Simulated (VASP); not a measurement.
Here is the system:

```xyz
4
Lattice="1.2776 -2.2128 0.0000 1.2776 2.2128 0.0000 0.0000 0.0000 4.2254" Properties=species:S:1:pos:R:3 pbc="T T T"
B      1.2776    -0.7376     2.1137
B      1.2776     0.7376     0.0010
N      1.2776    -0.7376     3.6962
N      1.2776     0.7376     1.5835
```

Method: PBE GGA, VASP's PBE PAW potentials (set 64) (plane waves; VASP). Run with 600 eV cut-off, 18×18×8 Γ-centred mesh, Gaussian smearing of 0.050 eV, potentials B N.

Each row applies one change to this cell, which was relaxed at other settings and keeps the small stress of the first row; at a fixed cut-off the stress holds a Pulay part, so it need not integrate to ΔE exactly. Stress is in GPa, positive when the cell is compressed; gaps are those on the k-mesh, and 0.00 means metallic.

```csv
change,ΔE (meV/atom),σxx,σyy,σzz,"largest shear component, with its sign (GPa)",gap (eV)
none,0.0,-0.30,-0.30,-0.30,0.00,5.21
uniaxial strain of +0.5 % along z with the ions relaxed,0.4,-0.58,-0.58,-5.27,0.00,5.20
uniaxial strain of -0.5 % along z with the ions relaxed,0.5,0.00,0.00,4.85,0.00,5.22
uniaxial strain of +1.0 % along z with the ions relaxed,1.8,-0.85,-0.85,-10.05,0.00,5.20
uniaxial strain of -1.0 % along z with the ions relaxed,2.0,0.32,0.32,10.20,0.00,5.24
uniaxial strain of +1.5 % along z with the ions relaxed,4.0,-1.11,-1.11,-14.63,0.00,5.20
uniaxial strain of -1.5 % along z with the ions relaxed,4.5,0.65,0.65,15.72,0.00,5.25
uniaxial strain of +2.0 % along z with the ions relaxed,7.0,-1.36,-1.36,-19.02,0.00,5.20
uniaxial strain of -2.0 % along z with the ions relaxed,8.1,1.00,1.00,21.43,0.00,5.27
uniaxial strain of +2.5 % along z with the ions relaxed,10.9,-1.60,-1.60,-23.20,0.00,5.21
uniaxial strain of -2.5 % along z with the ions relaxed,12.7,1.37,1.37,27.33,0.00,5.30
uniaxial strain of +3.0 % along z with the ions relaxed,15.5,-1.83,-1.83,-27.17,0.00,5.22
uniaxial strain of -3.0 % along z with the ions relaxed,18.4,1.76,1.76,33.40,0.00,5.32
```

Failed runs are left out, and for metals the shear rows, which the mesh's noise covers.

The compound is BN in the wurtzite structure, a metastable high-pressure form.
